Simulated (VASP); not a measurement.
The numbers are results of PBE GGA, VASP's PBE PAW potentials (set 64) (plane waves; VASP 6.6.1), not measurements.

VASP ran on this input.

**POSCAR**
```
Zn36O35
1
    4.9323206973    -8.5430314063     0.0000000000
    4.9323206973     8.5430314063     0.0000000000
    0.0000000000     0.0000000000    10.5847754337
Zn O
36 35
Direct
  0.2203238062   0.1100624859   0.2495768131
  0.1107989356   0.2220273150   0.0003637618
  0.2214377087   0.1107749253   0.7509688408
  0.1093584016   0.2211399955   0.5016282000
  0.2205329360   0.4432708637   0.2497825630
  0.1112331227   0.5558238196   0.0006230097
  0.2211412045   0.4438551394   0.7514493696
  0.1111164290   0.5558586897   0.5009744907
  0.2222199339   0.7777458471   0.2506552308
  0.1111372011   0.8887294815   0.0004553785
  0.2222052199   0.7777680297   0.7507691987
  0.1110367647   0.8884724721   0.5009278968
  0.5564759071   0.1098872348   0.2496195439
  0.4439799624   0.2212155302   0.0005432042
  0.5559771185   0.1107308613   0.7509900249
  0.4396990062   0.2127770117   0.5022353674
  0.5553860139   0.4437917247   0.2412283134
  0.4442198242   0.5557761547   0.0008060108
  0.5553105420   0.4441047797   0.7522603106
  0.4390190638   0.5597937290   0.5030667313
  0.5564139451   0.7788645036   0.2500290171
  0.4442615530   0.8886838608   0.0004938180
  0.5559589851   0.7784886685   0.7512975782
  0.4438641156   0.8884096064   0.5009771838
  0.8887524194   0.1109239040   0.2501961847
  0.7778356783   0.2220402763   0.0004484847
  0.8888186100   0.1110069572   0.7509426932
  0.7781858694   0.2212729375   0.5017297063
  0.8896197478   0.4434098632   0.2498537938
  0.7783692633   0.5558042440   0.0006338085
  0.8892749732   0.4439289886   0.7513116275
  0.7869141474   0.5598146598   0.5029939680
  0.8892516460   0.7789989264   0.2499160384
  0.7778418316   0.8890859042   0.0007141083
  0.8891676154   0.7785562183   0.7512777942
  0.7780109158   0.8896586901   0.5018214750
  0.2229150505   0.1122514546   0.4396377421
  0.1109389754   0.2220367461   0.1899559012
  0.2228353362   0.1113357280   0.9403383278
  0.1112466322   0.2223350392   0.6904108907
  0.2226999096   0.4436552590   0.4397812140
  0.1111353063   0.5554709807   0.1904228320
  0.2229577271   0.4448717702   0.9407253255
  0.1109362238   0.5553085799   0.6899418166
  0.2220911552   0.7776515742   0.4400367110
  0.1106957949   0.8884507971   0.1903132003
  0.2222464392   0.7777768531   0.9401682165
  0.1108485123   0.8888790360   0.6898995224
  0.5558672655   0.1120772807   0.4396351269
  0.4447281588   0.2225722246   0.1928693933
  0.5551711697   0.1112472545   0.9403358842
  0.4450429938   0.2233935972   0.6883013303
  0.4448532450   0.5546356727   0.1930731225
  0.5554554176   0.4441728757   0.9420556476
  0.4448811048   0.5547150046   0.6890225929
  0.5554987742   0.7761687992   0.4400233290
  0.4444559140   0.8883569246   0.1903269403
  0.5551683545   0.7769421831   0.9405817573
  0.4446518399   0.8888691337   0.6899065604
  0.8884312671   0.1105801816   0.4396965245
  0.7777439656   0.2221298441   0.1900074523
  0.8887920311   0.1109755561   0.9402925636
  0.7776641858   0.2223378396   0.6904690209
  0.8872927350   0.4437631448   0.4398683461
  0.7767234185   0.5547659898   0.1929365497
  0.8886360781   0.4448001586   0.9406165216
  0.7763041705   0.5547492885   0.6890372050
  0.8871197173   0.7762881429   0.4399353858
  0.7776177484   0.8886653752   0.1902018900
  0.8884532131   0.7770299871   0.9405899625
  0.7775097505   0.8885134235   0.6905266534
```

**INCAR**
```
# general
SYSTEM    =Zn36O35
PREC      =Normal
ENCUT     =400   # plane-wave cut-off (eV)
LREAL     =Auto
LASPH     =.True.
ISYM      =0
NELECT    =641.0

# electronic loop
EDIFF     =1E-6
NELM      =100
NELMIN    =4
ALGO      =Fast
LMAXMIX   =4   # l cut-off of mixed one-centre charges

# smearing
ISMEAR    =0
SIGMA     =0.05

# functional
GGA       =PE   # PBE

# spin
ISPIN     =2   # spin-polarised
MAGMOM    =71*0.0423
NUPDOWN   =3

# output
LWAVE     =.True.
LCHARG    =.False.
LORBIT    =11   # lm-projected

# other
LHYPERFINE=.True.
```

File KPOINTS:
```
Regular mesh
0
gamma
 1 1 1
0 0 0
```

POTCAR, in this order: Zn O (PBE.64 set). Program: vasp_gam. Read from the step before: WAVECAR.

The run wrote:

### OSZICAR
```
       N       E                     dE             d eps       ncg     rms          rms(c)
DAV:   1    -0.311736108883E+03   -0.31174E+03   -0.18098E-05  1752   0.358E-02    0.673E-03
RMM:   2    -0.311736108063E+03    0.82006E-06   -0.68969E-06  1651   0.661E-03    0.465E-03
RMM:   3    -0.311736107922E+03    0.14117E-06   -0.13034E-06  1081   0.271E-03    0.128E-03
RMM:   4    -0.311736107823E+03    0.98429E-07   -0.41044E-07  1037   0.135E-03
   1 F= -.31173611E+03 E0= -.31172189E+03  d E =-.284275E-01  mag=     3.0000
```

### OUTCAR
```
------------------------ aborting loop because EDIFF is reached ----------------------------------------
  FORCE on cell =-STRESS in cart. coord.  units (eV):
  Direction    XX          YY          ZZ          XY          YZ          ZX
  --------------------------------------------------------------------------------------
  Total      -27.0427138    -26.4812662    -28.3450588     -0.0098577      0.0257138      0.0049056
  in kB      -48.5719905    -47.5635626    -50.9111599     -0.0177056      0.0461850      0.0088110
  external PRESSURE =     -49.0155710 kB  Pullay stress =       0.0000000 kB
  volume of cell :      892.02
      direct lattice vectors                 reciprocal lattice vectors
     4.932320697 -8.543031406  0.000000000     0.101372159 -0.058527234  0.000000000
     4.932320697  8.543031406  0.000000000     0.101372159  0.058527234  0.000000000
     0.000000000  0.000000000 10.584775434     0.000000000  0.000000000  0.094475316
 POSITION                                       TOTAL-FORCE (eV/Angst)
 -----------------------------------------------------------------------------------
      1.62957     -0.94197      2.64171        -0.000916      0.002461      0.004384
      1.64161      0.95023      0.00385        -0.005501      0.003837     -0.000209
      1.63858     -0.94540      7.94884        -0.003762      0.002128      0.006599
      1.63012      0.95495      5.30962         0.006934     -0.000204      0.005624
      3.27409      1.90286      2.64389        -0.002940      0.003582     -0.001687
      3.29014      3.79815      0.00659         0.005466      0.002399      0.001448
      3.27998      1.90265      7.95392        -0.001730     -0.001517     -0.002175
      3.28974      3.79945      5.30270        -0.003664     -0.004593      0.004406
      4.93215      4.74588      2.65313        -0.003763     -0.003261      0.000298
      4.93166      6.64300      0.00482        -0.003514     -0.008869     -0.001752
      4.93219      4.74619      7.94672        -0.000306      0.000108      0.003441
      4.92990      6.64166      5.30221         0.004103      0.000479      0.005064
      3.28672     -3.81522      2.64217         0.002685      0.003219      0.002994
      3.28096     -1.90308      0.00575        -0.004256     -0.001219     -0.001209
      3.28842     -3.80375      7.94906        -0.000057     -0.004014      0.008257
      3.21822     -1.93860      5.31605        -0.004214     -0.003156     -0.003150
      4.92827     -0.95335      2.55335         0.004925      0.000616      0.016949
      4.93230      0.95303      0.00853        -0.002421      0.005391     -0.004370
      4.92944     -0.95003      7.96251         0.001699      0.001708     -0.009329
      4.92647      1.03178      5.32485         0.000834      0.001770     -0.003421
      6.58602      1.90040      2.64650         0.008108      0.009889     -0.005176
      6.57451      3.79671      0.00523        -0.008871      0.002251     -0.001849
      6.58192      1.90108      7.95232         0.001484      0.002235      0.002716
      6.57120      3.79777      5.30273         0.001067      0.005222      0.004212
      4.93072     -6.64501      2.64827        -0.001341     -0.001032     -0.000530
      4.93171     -4.74818      0.00475         0.001497     -0.007410     -0.002515
      4.93146     -6.64487      7.94856        -0.002221      0.000096      0.001125
      4.92965     -4.75772      5.31070         0.000660     -0.000952      0.002631
      6.57493     -3.81199      2.64465        -0.005307     -0.001076     -0.002808
      6.58057     -1.90138      0.00671         0.002763     -0.003934     -0.002427
      6.57579     -3.80460      7.95246        -0.003787     -0.001994      0.001003
      6.64250     -1.94012      5.32408         0.003381     -0.002977     -0.001453
      8.22835     -0.94189      2.64531         0.005852      0.004937     -0.000947
      8.22182      0.95036      0.00756         0.004554      0.003327     -0.007334
      8.22575     -0.94496      7.95211         0.001153      0.000384      0.001284
      8.22548      0.95381      5.31167         0.000479     -0.001812      0.002248
      1.65315     -0.94540      4.65347        -0.000610     -0.009565      0.000366
      1.64234      0.94911      2.01064        -0.001426     -0.005671     -0.011224
      1.64824     -0.95254      9.95327         0.002951     -0.005942      0.002186
      1.64533      0.94903      7.30784        -0.000072     -0.003782      0.007807
      3.28668      1.88763      4.65499         0.004809      0.004550      0.001958
      3.28792      3.79597      2.01558        -0.000448      0.000638     -0.006124
      3.29395      1.89582      9.95737         0.001808     -0.002155     -0.002383
      3.28613      3.79629      7.30288         0.003769      0.002316      0.004078
      4.93105      4.74617      4.65769        -0.003037      0.001453     -0.002871
      4.92811      6.64439      2.01442         0.011198     -0.005281     -0.009549
      4.93244      4.74591      9.95147        -0.001171      0.001270     -0.009897
      4.93098      6.64674      7.30243         0.003417     -0.004019      0.003452
      3.29452     -3.79131      4.65344        -0.005902      0.007663      0.002734
      3.29134     -1.89789      2.04148         0.000479      0.002431     -0.005823
      3.28699     -3.79246      9.95324        -0.003261      0.005761      0.004424
      3.29694     -1.89356      7.28552         0.001300      0.001764      0.020474
      4.92980      0.93787      2.04364         0.001165     -0.002877     -0.004016
      4.93049     -0.95069      9.97145        -0.001206     -0.001495     -0.001816
      4.93033      0.93831      7.29315        -0.002698     -0.000166      0.008378
      6.56821      1.88519      4.65755         0.006458      0.005712     -0.006143
      6.57386      3.79226      2.01457        -0.002539      0.012498     -0.008566
      6.57040      1.89462      9.95585        -0.007376     -0.002012      0.003535
      6.57735      3.79496      7.30251        -0.003862      0.007476      0.005588
      4.92744     -6.64521      4.65409         0.003035     -0.002900     -0.000243
      4.93170     -4.74663      2.01119        -0.000951     -0.001491     -0.012424
      4.93117     -6.64491      9.95279         0.001288     -0.000272     -0.006551
      4.93233     -4.74417      7.30846        -0.001699      0.001718      0.006487
      6.56519     -3.78909      4.65591         0.004546     -0.006651     -0.001017
      6.56733     -1.89619      2.04219        -0.007120      0.007044     -0.003312
      6.57694     -3.79170      9.95621         0.000477      0.003531     -0.001534
      6.56518     -1.89275      7.29330        -0.000855     -0.001908      0.004130
      8.20446     -0.94684      4.65662         0.004381     -0.004448     -0.002071
      8.21864      0.94868      2.01324        -0.003498     -0.003333     -0.009189
      8.21470     -0.95189      9.95593        -0.003509     -0.008574      0.000269
      8.21736      0.94831      7.30907         0.001088     -0.001306      0.006544
 -----------------------------------------------------------------------------------
    total drift:                                0.011132      0.009304      0.139440
  FREE ENERGIE OF THE ION-ELECTRON SYSTEM (eV)
  ---------------------------------------------------
  free  energy   TOTEN  =      -311.7361078233 eV

  energy  without entropy=     -311.7076803476  energy(sigma->0) =     -311.72189409

 total charge

# of ion       s       p       d       tot
------------------------------------------
    1        0.446   0.452   9.885  10.783
    2        0.447   0.450   9.881  10.777
    3        0.445   0.447   9.882  10.774
    4        0.444   0.450   9.886  10.780
    5        0.446   0.452   9.885  10.783
    6        0.447   0.450   9.881  10.778
    7        0.445   0.448   9.882  10.775
    8        0.444   0.446   9.882  10.772
    9        0.447   0.451   9.884  10.782
   10        0.447   0.450   9.881  10.777
   11        0.446   0.449   9.882  10.776
   12        0.443   0.446   9.882  10.772
   13        0.446   0.452   9.885  10.783
...
```
(Selected blocks of OUTCAR.)

**OUTCAR**
```
 val. band max:        2.3756680373   @ k =   0.0000   0.0000   0.0000

 cond. band min:       0.7904275016   @ k =   0.0000   0.0000   0.0000


 Fermi energy:         2.6380314760

 spin component 1

 k-point     1 :       0.0000    0.0000    0.0000
  band No.  band energies     occupation
      1     -17.0079      1.00000
      2     -16.7174      1.00000
      3     -16.6900      1.00000
      4     -16.6423      1.00000
      5     -16.6409      1.00000
      6     -16.5832      1.00000
      7     -16.5815      1.00000
      8     -16.5659      1.00000
      9     -16.5198      1.00000
     10     -16.4644      1.00000
     11     -16.4631      1.00000
     12     -16.4235      1.00000
     13     -16.4222      1.00000
     14     -16.4208      1.00000
     15     -16.4086      1.00000
     16     -16.4076      1.00000
     17     -16.3733      1.00000
     18     -16.3352      1.00000
     19     -16.3340      1.00000
     20     -16.3311      1.00000
     21     -16.3254      1.00000
     22     -16.3228      1.00000
     23     -16.2939      1.00000
     24     -16.2820      1.00000
     25     -16.2812      1.00000
     26     -16.2065      1.00000
     27     -16.2062      1.00000
     28     -16.2056      1.00000
     29     -16.1987      1.00000
     30     -16.1866      1.00000
     31     -16.1861      1.00000
     32     -16.1851      1.00000
     33     -16.1775      1.00000
     34     -16.1769      1.00000
     35     -16.1417      1.00000
     36      -5.2274      1.00000
     37      -5.1547      1.00000
     38      -5.1542      1.00000
     39      -5.1459      1.00000
     40      -5.1456      1.00000
     41      -5.1245      1.00000
     42      -5.1234      1.00000
     43      -5.1201      1.00000
     44      -5.0867      1.00000
     45      -5.0810      1.00000
     46      -5.0806      1.00000
     47      -5.0721      1.00000
     48      -5.0252      1.00000
     49      -5.0169      1.00000
...
```

At this cut-off the stress carries a Pulay error, which pulls relaxed volumes low. The cell is charged, with a uniform compensating background.  The supercell is sampled at Γ alone, which is coarse: total energies, pressure and levels can be off, energies of defects by several tenths of an eV.

The cell is a supercell with a defect, built from ZnO (wurtzite): vac_O, charge +1. NUPDOWN holds it at three unpaired electrons, an excited high-spin state; the ground state of this defect has one. That is why the highest filled level (spin up) lies above the lowest empty one (spin down), and the energy isn't that of the ground state.
